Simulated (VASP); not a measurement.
A convergence study with VASP on ZnTe (zinc blende): a few settings are varied, all else stays as given below, so the limit is that of these other settings.

```xyz
2
Lattice="0.0000 3.0500 3.0500 3.0500 0.0000 3.0500 3.0500 3.0500 0.0000" Properties=species:S:1:pos:R:3 pbc="T T T"
Zn     0.0000     0.0000     0.0000
Te     1.5250     1.5250     1.5250
```

These are HSE06 screened hybrid, VASP's PBE PAW potentials (set 64) (plane waves; VASP) values and carry that method's errors. The last row used: 520 eV cut-off, 4×4×4 Γ-centred mesh, Gaussian smearing of 0.050 eV, potentials Zn Te.

Gaps are read on the run's mesh, which can miss a band edge.

```json
[
 {"setting": "ENCUT = 300, PRECFOCK = Fast", "E (eV/atom)": "-3.1895", "pressure (GPa)": "1.22", "gap on the mesh (eV)": "2.183", "electronic steps": "19"},
 {"setting": "ENCUT = 400, PRECFOCK = Fast", "E (eV/atom)": "?", "pressure (GPa)": "1.15", "gap on the mesh (eV)": "2.186", "electronic steps": "19"},
 {"setting": "ENCUT = 520, PRECFOCK = Fast", "E (eV/atom)": "?", "pressure (GPa)": "?", "gap on the mesh (eV)": "2.187", "electronic steps": "19"},
 {"setting": "ENCUT = 300, PRECFOCK = Normal", "E (eV/atom)": "-3.1920", "pressure (GPa)": "1.28", "gap on the mesh (eV)": "2.183", "electronic steps": "19"},
 {"setting": "ENCUT = 400, PRECFOCK = Normal", "E (eV/atom)": "-3.1936", "pressure (GPa)": "1.15", "gap on the mesh (eV)": "2.186", "electronic steps": "19"},
 {"setting": "ENCUT = 520, PRECFOCK = Normal", "E (eV/atom)": "-3.1950", "pressure (GPa)": "1.35", "gap on the mesh (eV)": "2.187", "electronic steps": "19"},
 {"setting": "ENCUT = 300, PRECFOCK = Accurate", "E (eV/atom)": "-3.1920", "pressure (GPa)": "1.28", "gap on the mesh (eV)": "2.183", "electronic steps": "19"},
 {"setting": "ENCUT = 400, PRECFOCK = Accurate", "E (eV/atom)": "-3.1936", "pressure (GPa)": "1.15", "gap on the mesh (eV)": "2.186", "electronic steps": "19"},
 {"setting": "ENCUT = 520, PRECFOCK = Accurate", "E (eV/atom)": "-3.1950", "pressure (GPa)": "1.35", "gap on the mesh (eV)": "2.187", "electronic steps": "19"}
]
```

Q: Some entries are withheld; supply them.

A: 
- ENCUT = 520, PRECFOCK = Fast, E (eV/atom): -3.1949
- ENCUT = 520, PRECFOCK = Fast, pressure (GPa): 1.36
- ENCUT = 400, PRECFOCK = Fast, E (eV/atom): -3.1933

Left out are rungs that failed or repeat a setting and relaxations that didn't move; long series are thinned to 24 rows.

The compound is ZnTe in the zinc blende structure. The cell was not relaxed at this level.
